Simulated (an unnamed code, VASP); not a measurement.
## SiSe2 in two plane-wave programs

One calculation is typed for both programs; each brings its own data sets. How far apart do they land? The cell is taken from a series of runs on this material, whose earlier steps may have relaxed, scaled, displaced or heated it; both programs get it as it stands.

Program: the unnamed code. Level of theory: plane waves, with VASP 6.6.1 beside it; PBE. Results are calculated unless marked as measured.

## 1. Starting point

The cell holds 3 atoms: 1 Si and 2 Se. Cell: a = 3.573 Å, b = 3.573 Å, c = 30.460 Å, α = 90.0°, β = 90.0°, γ = 120.0°. Vacuum lies along c.

As a file:

```
Si Se
1.0
     3.57335    0.00000    0.00000
    -1.78668    3.09461    0.00000
     0.00000    0.00000   30.46000
Si Se
1 2
Direct
  0.33333 0.66667 0.32830
  0.66667 0.33333 0.38040
  0.66667 0.33333 0.27620
```

## 2. VASP: zone-centre phonons, PBE

Second derivatives magnify differences that forces hide, and they need a tight electronic threshold.

Lines of VASP's logs that name or quote its potential files are left out.

Input file INCAR:

```
SYSTEM = SiSe2
PREC = Accurate
ENCUT = 500
EDIFF = 1E-08
NELM = 120
ISMEAR = 1
SIGMA = 0.2
LREAL = .FALSE.
ALGO = Normal
GGA = PE
NBANDS = 14
LORBIT = 11
LWAVE = .FALSE.
LCHARG = .FALSE.
ISIF = 2
IBRION = 8
LASPH = .TRUE.
GGA_COMPAT = .FALSE.
NELMDL = -8
KPAR = 2
```

Input file POSCAR:

```
SiSe2
1.0
    3.5733502508      0.0000000000      0.0000000000
   -1.7866751254      3.0946120938      0.0000000000
    0.0000000000      0.0000000000     30.4600000000
Si Se
1 2
Direct
    0.3333333333      0.6666666667      0.3282994091
    0.6666666666      0.3333333334      0.3804017466
    0.6666666666      0.3333333334      0.2761970716
```

Input file KPOINTS:

```
Automatic mesh
0
Gamma
15 15 1
0 0 0
```

The projector-augmented-wave data sets are Si and Se (PBE family, release 64).

Launch:

```bash
$ mpirun -np 2 vasp_std
```

Numbers of over 12 decimals in the logs are rounded to 6 here.

The program printed:

```text
[banner, memory and clock lines left out]
running    2 mpi-ranks, on    1 nodes
 distrk:  each k-point on    1 cores,    2 groups
 distr:  one band on    1 cores,    1 groups

 POSCAR found type information on POSCAR SiSe
 POSCAR found :  2 types and       3 ions
 LDA part: xc-table for (Slater+PW92), standard interpolation
 POSCAR, INCAR and KPOINTS ok, starting setup
 FFT: planning ... GRIDC
 FFT: planning ... GRID_SOFT
 FFT: planning ... GRID
 WAVECAR not read
 entering main loop
       N       E                     dE             d eps       ncg     rms          rms(c)
DAV:   1     0.116660830460E+03    0.11666E+03   -0.44264E+03   756   0.740E+02
DAV:   2     0.236270746598E+01   -0.11430E+03   -0.10731E+03  1318   0.130E+02
DAV:   3    -0.118610309700E+02   -0.14224E+02   -0.13856E+02   996   0.589E+01
DAV:   4    -0.122653292738E+02   -0.40430E+00   -0.40103E+00  1008   0.120E+01
DAV:   5    -0.122738205854E+02   -0.84913E-02   -0.84818E-02  1010   0.175E+00
DAV:   6    -0.122740858194E+02   -0.26523E-03   -0.26523E-03  1044   0.329E-01
DAV:   7    -0.122740966107E+02   -0.10791E-04   -0.10791E-04  1046   0.582E-02
DAV:   8    -0.122740970082E+02   -0.39750E-06   -0.39739E-06  1136   0.117E-02    0.497E+00
DAV:   9    -0.121185923494E+02    0.15550E+00   -0.17357E-01   888   0.242E+00    0.299E+00
DAV:  10    -0.120959725291E+02    0.22620E-01   -0.11520E-01   924   0.189E+00    0.450E-01
DAV:  11    -0.120959753827E+02   -0.28535E-05   -0.74505E-03   936   0.538E-01    0.299E-01
DAV:  12    -0.120961134209E+02   -0.13804E-03   -0.89764E-04  1012   0.193E-01    0.981E-02
DAV:  13    -0.120961739950E+02   -0.60574E-04   -0.14084E-04   936   0.738E-02    0.329E-02
DAV:  14    -0.120962148734E+02   -0.40878E-04   -0.42101E-05   858   0.411E-02    0.139E-02
[...]
DAV:  20    -0.120962843559E+02   -0.21568E-05   -0.36760E-08   870   0.737E-04    0.384E-04
DAV:  21    -0.120962850779E+02   -0.72198E-06   -0.21988E-09   838   0.206E-04    0.249E-04
DAV:  22    -0.120962862292E+02   -0.11513E-05   -0.17271E-08   888   0.400E-04    0.214E-04
DAV:  23    -0.120962864362E+02   -0.20704E-06   -0.22691E-09   774   0.168E-04    0.100E-04
DAV:  24    -0.120962865337E+02   -0.97502E-07    0.87106E-10   798   0.783E-05    0.201E-05
DAV:  25    -0.120962866358E+02   -0.10210E-06    0.89369E-10   678   0.559E-05    0.470E-05
DAV:  26    -0.120962866759E+02   -0.40015E-07    0.94120E-10   726   0.414E-05    0.190E-05
DAV:  27    -0.120962866809E+02   -0.50169E-08    0.12317E-09   642   0.206E-05
   1 F= -.12096287E+02 E0= -.12096777E+02  d E =0.147018E-02
 Linear response reoptimize wavefunctions to high precision
DAV:   1    -0.120962866822E+02   -0.13166E-08    0.12598E-09   702   0.114E-05
DAV:   2    -0.120962866822E+02   -0.24556E-10    0.12562E-09   696   0.493E-06
DAV:   3    -0.120962866822E+02    0.19099E-10    0.12688E-09   672   0.222E-06
 Linear response DOF=           4
 Linear response progress:
  Degree of freedom:   1/  4
       N       E                     dE             d eps       ncg     rms          rms(c)
RMM:   1    -0.163112256300E-01   -0.16311E-01    0.53193E-03  7495   0.792E-01
RMM:   2    -0.145707335686E-01    0.17405E-02   -0.10973E-03  5138   0.197E-01    0.658E-02
RMM:   3    -0.145189132857E-01    0.51820E-04   -0.37178E-05  5160   0.380E-02    0.390E-02
RMM:   4    -0.144665922532E-01    0.52321E-04   -0.16672E-05  5072   0.293E-02    0.407E-03
RMM:   5    -0.144498145854E-01    0.16778E-04   -0.60940E-07  5456   0.531E-03    0.170E-03
RMM:   6    -0.144412868808E-01    0.85277E-05   -0.12796E-07  5516   0.203E-03    0.504E-04
RMM:   7    -0.144420433101E-01   -0.75643E-06   -0.15832E-08  5480   0.710E-04    0.120E-04
RMM:   8    -0.144420070777E-01    0.36232E-07   -0.52766E-09  5704   0.158E-04    0.323E-05
RMM:   9    -0.144421147079E-01   -0.10763E-06   -0.25863E-09  5603   0.659E-05    0.641E-06
RMM:  10    -0.144421014579E-01    0.13250E-07    0.14797E-10  5748   0.142E-05    0.374E-06
RMM:  11    -0.144421005289E-01    0.92905E-09   -0.32572E-09  5580   0.771E-06    0.747E-07
 first order change of Fermi-energy  -0.49495E-04
 force on displaced ion       1 direction 1 :  -2.432  -0.001   0.000
 Linear response progress:
  Degree of freedom:   2/  4
       N       E                     dE             d eps       ncg     rms          rms(c)
RMM:   1    -0.325129906421E-01   -0.32513E-01    0.60807E-02  1917   0.981E-01
RMM:   2    -0.308044172566E-01    0.17086E-02   -0.20938E-03  1236   0.294E-01    0.111E-01
RMM:   3    -0.302454436386E-01    0.55897E-03   -0.58674E-04  1348   0.886E-02    0.782E-02
RMM:   4    -0.300165015044E-01    0.22894E-03   -0.97498E-05  1268   0.487E-02    0.431E-02
RMM:   5    -0.298683185343E-01    0.14818E-03   -0.69117E-05  1322   0.467E-02    0.960E-03
RMM:   6    -0.298900975900E-01   -0.21779E-04   -0.16997E-06  1312   0.999E-03    0.420E-03
RMM:   7    -0.299095248632E-01   -0.19427E-04   -0.25016E-06  1316   0.420E-03    0.712E-04
RMM:   8    -0.299101119323E-01   -0.58707E-06   -0.42946E-07  1361   0.126E-03    0.312E-04
RMM:   9    -0.299098524252E-01    0.25951E-06   -0.78853E-08  1358   0.715E-04    0.128E-04
RMM:  10    -0.299102087227E-01   -0.35630E-06   -0.50608E-08  1363   0.390E-04    0.786E-05
RMM:  11    -0.299101255270E-01    0.83196E-07   -0.47704E-08  1432   0.400E-04    0.639E-05
RMM:  12    -0.299100123120E-01    0.11321E-06   -0.20027E-08  1433   0.156E-04    0.173E-05
RMM:  13    -0.299100908771E-01   -0.78565E-07    0.18257E-10  1424   0.715E-05    0.229E-05
RMM:  14    -0.299100530484E-01    0.37829E-07    0.62048E-08  1424   0.348E-05    0.646E-06
RMM:  15    -0.299100631729E-01   -0.10125E-07    0.36976E-08  1379   0.277E-05    0.288E-06
RMM:  16    -0.299100569109E-01    0.62620E-08    0.17811E-08  1311   0.924E-06    0.213E-06
 first order change of Fermi-energy  -0.12479E-04
 force on displaced ion       1 direction 3 :  -0.000   0.000 -10.464
 Linear response progress:
  Degree of freedom:   3/  4
       N       E                     dE             d eps       ncg     rms          rms(c)
RMM:   1    -0.749185165871E-01   -0.74919E-01    0.55739E-02  7411   0.158E+00
RMM:   2    -0.752995588874E-01   -0.38104E-03   -0.24802E-03  5045   0.295E-01    0.105E-01
RMM:   3    -0.755442093981E-01   -0.24465E-03   -0.13650E-04  5131   0.665E-02    0.568E-02
RMM:   4    -0.759742718087E-01   -0.43006E-03   -0.72833E-05  5205   0.482E-02    0.772E-03
RMM:   5    -0.759619235283E-01    0.12348E-04   -0.31461E-06  5518   0.102E-02    0.241E-03
RMM:   6    -0.759643968974E-01   -0.24734E-05   -0.11025E-07  5702   0.201E-03    0.114E-03
RMM:   7    -0.759727895590E-01   -0.83927E-05   -0.41167E-08  5370   0.104E-03    0.235E-04
RMM:   8    -0.759747993572E-01   -0.20098E-05   -0.35966E-08  5800   0.334E-04    0.655E-05
RMM:   9    -0.759746722081E-01    0.12715E-06   -0.23998E-08  5664   0.118E-04    0.202E-05
RMM:  10    -0.759747359131E-01   -0.63705E-07   -0.10377E-08  5856   0.359E-05    0.924E-06
RMM:  11    -0.759748640730E-01   -0.12816E-06   -0.12801E-08  5711   0.139E-05    0.455E-06
RMM:  12    -0.759748703050E-01   -0.62320E-08    0.13640E-08  5478   0.877E-06    0.562E-07
 first order change of Fermi-energy  -0.51228E-05
 force on displaced ion       2 direction 1 :   1.780   0.000  -0.000
 Linear response progress:
  Degree of freedom:   4/  4
       N       E                     dE             d eps       ncg     rms          rms(c)
RMM:   1    -0.121517451753E+00   -0.12152E+00    0.60458E-02  1663   0.157E+00
RMM:   2    -0.119549791715E+00    0.19677E-02   -0.31183E-03  1245   0.325E-01    0.105E-01
RMM:   3    -0.119284843888E+00    0.26495E-03   -0.26509E-04  1352   0.803E-02    0.571E-02
RMM:   4    -0.119196494372E+00    0.88350E-04   -0.76989E-05  1292   0.396E-02    0.340E-02
RMM:   5    -0.119178780685E+00    0.17714E-04   -0.27635E-05  1356   0.273E-02    0.762E-03
RMM:   6    -0.119202050658E+00   -0.23270E-04   -0.90018E-07  1345   0.515E-03    0.275E-03
RMM:   7    -0.119213570478E+00   -0.11520E-04   -0.37016E-07  1348   0.264E-03    0.800E-04
RMM:   8    -0.119213598658E+00   -0.28180E-07   -0.97242E-08  1337   0.991E-04    0.458E-04
RMM:   9    -0.119217713380E+00   -0.41147E-05   -0.23315E-07  1364   0.141E-03    0.245E-04
RMM:  10    -0.119221500209E+00   -0.37868E-05   -0.11984E-07  1398   0.815E-04    0.111E-04
RMM:  11    -0.119222682659E+00   -0.11825E-05   -0.78671E-08  1411   0.491E-04    0.708E-05
RMM:  12    -0.119222715375E+00   -0.32716E-07   -0.12707E-07  1470   0.393E-04    0.331E-05
RMM:  13    -0.119222893119E+00   -0.17774E-06   -0.30314E-07  1463   0.163E-04    0.156E-05
RMM:  14    -0.119222941479E+00   -0.48360E-07   -0.16993E-07  1463   0.102E-04    0.921E-06
RMM:  15    -0.119222978127E+00   -0.36648E-07   -0.55109E-08  1458   0.626E-05    0.427E-06
RMM:  16    -0.119222996568E+00   -0.18441E-07   -0.10261E-07  1408   0.295E-05    0.326E-06
RMM:  17    -0.119223011765E+00   -0.15197E-07   -0.32605E-08  1366   0.178E-05    0.156E-06
RMM:  18    -0.119223015994E+00   -0.42290E-08   -0.14279E-08  1274   0.103E-05    0.701E-07
 first order change of Fermi-energy   0.51157E+00
 force on displaced ion       2 direction 3 :  -0.000   0.000 -10.146
 Linear response finished
```

Parts of OUTCAR (step 2):

```text
ion  position               nearest neighbor table
   1  0.333  0.667  0.328-   3 2.60   2 2.60   3 2.60   2 2.60   3 2.60   2 2.60
   2  0.667  0.333  0.380-   1 2.60   1 2.60   1 2.60
   3  0.667  0.333  0.276-   1 2.60   1 2.60   1 2.60

  LATTYP: Found a hexagonal cell.
 ALAT       =     3.5733502508
 C/A-ratio  =     8.5242133746

 Subroutine GETGRP returns: Found 12 space group operations
 (whereof  6 operations were pure point group operations)

The static configuration has the point symmetry C_3v.
 The point group associated with its full space group is D_3h.

 Found     27 irreducible k-points:

   k-points           NKPTS =     27   k-points in BZ     NKDIM =     27   number of bands    NBANDS=     14

   dimension x,y,z NGX =    28 NGY =   28 NGZ =  224
   dimension x,y,z NGXF=    56 NGYF=   56 NGZF=  448

   ENCUT  =  500.0 eV  36.75 Ry    6.06 a.u.   6.52  6.52 55.54*2*pi/ulx,y,z

   NELECT =      16.0000    total number of electrons

 k-points in reciprocal lattice and weights: Automatic mesh
   0.00000000  0.00000000  0.00000000       0.004
   0.06666667  0.00000000  0.00000000       0.027
   0.13333333  0.00000000  0.00000000       0.027
   0.20000000  0.00000000  0.00000000       0.027
   0.26666667  0.00000000  0.00000000       0.027
   0.33333333  0.00000000  0.00000000       0.027
   0.40000000  0.00000000  0.00000000       0.027
   0.46666667  0.00000000  0.00000000       0.027
   0.06666667  0.06666667  0.00000000       0.027
[...]
0.33333333  0.26666667  0.00000000       0.053
   0.33333333  0.33333333  0.00000000       0.009

 average (electrostatic) potential at core
       1 -94.2930       2 -61.7266       3 -61.7266

  Total       -2.7315827     -2.7315827      0.0513362      0.0000000      0.0000000     -0.0000000
  in kB      -12.9931133    -12.9931133      0.2441870      0.0000000      0.0000000     -0.0000000
  external PRESSURE =      -8.5806799 kB  Pullay stress =       0.0000000 kB

  energy-cutoff  :      500.00
  volume of cell :      336.83
      direct lattice vectors                 reciprocal lattice vectors
     3.573350251  0.000000000  0.000000000     0.279849421  0.161571139  0.000000000
    -1.786675125  3.094612094  0.000000000     0.000000000  0.323142278  0.000000000
     0.000000000  0.000000000 30.460000000     0.000000000  0.000000000  0.032829941

 POSITION                                       TOTAL-FORCE (eV/Angst)
 -----------------------------------------------------------------------------------
     -0.00000      2.06307     10.00000         0.000000     -0.000000      0.000000
      1.78668      1.03154     11.58704        -0.000000      0.000000      0.017558
      1.78668      1.03154      8.41296        -0.000000      0.000000     -0.017558
 -----------------------------------------------------------------------------------
    total drift:                                0.000001     -0.000000     -0.000005

 Eigenvectors and eigenvalues of the dynamical matrix
 ----------------------------------------------------

   1 f  =   10.355838 THz    65.067650 2PiTHz  345.433579 cm-1    42.828286 meV
             X         Y         Z           dx          dy          dz
     -0.000000  2.063075 10.000000    -0.000000   -0.000000   -0.921474
      1.786675  1.031537 11.587037     0.000000    0.000000    0.274669
      1.786675  1.031537  8.412963     0.000000    0.000000    0.274669

   2 f  =    6.828487 THz    42.904646 2PiTHz  227.773793 cm-1    28.240338 meV
             X         Y         Z           dx          dy          dz
     -0.000000  2.063075 10.000000    -0.000000   -0.000000   -0.000000
      1.786675  1.031537 11.587037     0.000000    0.000000    0.707107
      1.786675  1.031537  8.412963     0.000000    0.000000   -0.707107

   3 f  =    4.993187 THz    31.373120 2PiTHz  166.554794 cm-1    20.650153 meV
             X         Y         Z           dx          dy          dz
     -0.000000  2.063075 10.000000    -0.921414    0.000005    0.000000
      1.786675  1.031537 11.587037     0.274769   -0.000001   -0.000000
      1.786675  1.031537  8.412963     0.274769   -0.000001    0.000000

   4 f  =    4.993187 THz    31.373120 2PiTHz  166.554794 cm-1    20.650153 meV
             X         Y         Z           dx          dy          dz
     -0.000000  2.063075 10.000000    -0.000005   -0.921414    0.000000
      1.786675  1.031537 11.587037     0.000001    0.274769   -0.000000
      1.786675  1.031537  8.412963     0.000001    0.274769   -0.000000

   5 f/i=    0.000039 THz     0.000243 2PiTHz    0.001287 cm-1     0.000160 meV
             X         Y         Z           dx          dy          dz
     -0.000000  2.063075 10.000000    -0.179470    0.344654   -0.000000
      1.786675  1.031537 11.587037    -0.300919    0.577884   -0.000000
      1.786675  1.031537  8.412963    -0.300919    0.577884   -0.000000

   6 f/i=    0.000039 THz     0.000243 2PiTHz    0.001287 cm-1     0.000160 meV
             X         Y         Z           dx          dy          dz
     -0.000000  2.063075 10.000000     0.344654    0.179470    0.000000
      1.786675  1.031537 11.587037     0.577884    0.300919    0.000000
      1.786675  1.031537  8.412963     0.577884    0.300919    0.000000

   7 f/i=    0.001518 THz     0.009535 2PiTHz    0.050622 cm-1     0.006276 meV
             X         Y         Z           dx          dy          dz
     -0.000000  2.063075 10.000000    -0.000000    0.000000    0.388440
      1.786675  1.031537 11.587037    -0.000000    0.000000    0.651581
      1.786675  1.031537  8.412963    -0.000000    0.000000    0.651581

   8 f/i=    3.844714 THz    24.157049 2PiTHz  128.245847 cm-1    15.900451 meV
             X         Y         Z           dx          dy          dz
     -0.000000  2.063075 10.000000     0.000000   -0.000000    0.000000
      1.786675  1.031537 11.587037     0.000020   -0.707107    0.000000
      1.786675  1.031537  8.412963    -0.000020    0.707107    0.000000

   9 f/i=    3.844714 THz    24.157049 2PiTHz  128.245847 cm-1    15.900451 meV
             X         Y         Z           dx          dy          dz
     -0.000000  2.063075 10.000000     0.000000    0.000000    0.000000
      1.786675  1.031537 11.587037     0.707107    0.000020    0.000000
      1.786675  1.031537  8.412963    -0.707107   -0.000020    0.000000

 ELASTIC MODULI CONTR FROM IONIC RELAXATION (kBar)
 Direction    XX          YY          ZZ          XY          YZ          ZX
 --------------------------------------------------------------------------------
 XX          -2.8677      2.7983      3.5402      0.0000     -0.0000     -0.0000
 YY           2.7983     -2.8677      3.5402     -0.0000      0.0000      0.0000
 ZZ           3.5402      3.5402   -360.9849      0.0000     -0.0000     -0.0000
 XY           0.0000     -0.0000      0.0000     -2.8330      0.0000     -0.0000
 YZ          -0.0000      0.0000     -0.0000      0.0000      0.0000      0.0000
 ZX          -0.0000      0.0000     -0.0000     -0.0000     -0.0000     -0.0000
 --------------------------------------------------------------------------------
```

[end of part 1 of 2]

[Lines on the potential files, build, host, timing and source positions are cut from VASP's logs without a mark.]

[Logs are printed without paths, hosts, clocks, repeated set-up lines and the standing remarks that a program may print on its own settings, such as how far it seeks lower states.]

[Hosts, paths, dates, database ids (printed as entryN), source tags and the programs' standing remarks are cut or masked in the printed files.]

[VASP runs that did not converge can be left out without a line of their own.]
